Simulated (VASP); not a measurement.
A convergence study with VASP on ZrB2 (AlB2 type): a few settings are varied, all else stays as given below, so the limit is that of these other settings. The cell's lengths are 1 % over those of the tabulated start and one atom is moved, so it is off equilibrium.

```xyz
3
Lattice="1.6009 -2.7728 0.0000 1.6009 2.7728 0.0000 0.0000 0.0000 3.5653" Properties=species:S:1:pos:R:3 pbc="T T T"
Zr     0.0000     0.0000     0.0000
B      1.6009     0.9243     1.7827
B      1.6614    -0.9243     1.7827
```

Level of theory: PBE GGA, VASP's PBE PAW potentials (set 64) (plane waves; VASP). The last row used: 700 eV cut-off, 9×9×8 Γ-centred mesh, first-order Methfessel-Paxton smearing of 0.10 eV, potentials Zr_sv B.

| setting | E (eV/atom) | pressure (GPa) | largest force (eV/Å) | electronic steps |
|---|---|---|---|---|
| ALGO = Normal, EDIFF = 1E-2 | -8.3111 | -7.98 | 0.828 | 8 |
| ALGO = Normal, EDIFF = 1E-3 | -8.3103 | -5.45 | 0.825 | 10 |
| ALGO = Normal, EDIFF = 1E-4 | -8.3103 | -5.41 | 0.825 | 10 |
| ALGO = Normal, EDIFF = 1E-5 | -8.3103 | -5.32 | 0.824 | 12 |
| ALGO = Normal, EDIFF = 1E-6 | -8.3103 | -5.32 | 0.824 | 12 |
| ALGO = Normal, EDIFF = 1E-8 | -8.3103 | -5.34 | 0.824 | 15 |
| ALGO = Normal, EDIFF = 1E-9 | -8.3103 | -5.34 | 0.824 | 19 |
| ALGO = Fast, EDIFF = 1E-2 | -8.3092 | -5.61 | 0.823 | 10 |
| ALGO = Fast, EDIFF = 1E-3 | -8.3103 | -5.72 | 0.824 | 13 |
| ALGO = Fast, EDIFF = 1E-4 | -8.3103 | -5.74 | 0.824 | 15 |
| ALGO = Fast, EDIFF = 1E-5 | -8.3103 | -5.39 | 0.824 | 18 |
| ALGO = Fast, EDIFF = 1E-6 | -8.3103 | -5.34 | 0.824 | 22 |
| ALGO = Fast, EDIFF = 1E-7 | -8.3103 | -5.34 | 0.824 | 34 |
| ALGO = Fast, EDIFF = 1E-8 | -8.2626 | -5.06 | 0.833 | 72 |

The last row (ALGO = Fast, EDIFF = 1E-8) isn't the converged limit: it ended on a higher, wrong electronic solution, at -8.2626 eV/atom against -8.3103 eV/atom with ALGO = Normal at the same EDIFF. A tight threshold alone doesn't guarantee the ground state.

Left out are rungs that failed or repeat a setting and relaxations that didn't move; long series are thinned to 24 rows.

The compound is ZrB2 in the AlB2 type structure. The cell was not relaxed at this level, it is distorted from the ideal structure.
